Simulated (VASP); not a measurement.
```
CELL_PARAMETERS angstrom
      2.18163     0.00000     0.00000
     -1.09082     1.88935     0.00000
      0.00000     0.00000     3.54209
ATOMIC_POSITIONS crystal
  C  0.29410 0.64514 0.25093
  C  0.70590 0.35486 0.74907
```

All values below come from PBE GGA, VASP's PBE PAW potentials (set 64) (plane waves; VASP). Numerical set-up: 400 eV cut-off, 14×14×8 Γ-centred mesh, Gaussian smearing of 0.050 eV, potentials C.

At this cut-off the stress carries a Pulay error, which pulls relaxed volumes low.

**Question.** Estimate the energy per atom (σ→0), pressure, largest force, band gap (on the k-mesh) with the smallest direct gap where there is one.

**Answer.** 
| Quantity | Result |
|---|---|
| band gap (on the k-mesh) | none (metal, semimetal or under 0.01 eV) |
| energy per atom (σ→0) | -4.756 eV/atom |
| pressure | -10.72 GPa |
| largest force | 1.000 eV/Å |

The structure was generated: C was put into an ordered model structure, which need not be its known phase. The cell was not relaxed at this level, atoms are displaced from their ideal sites.
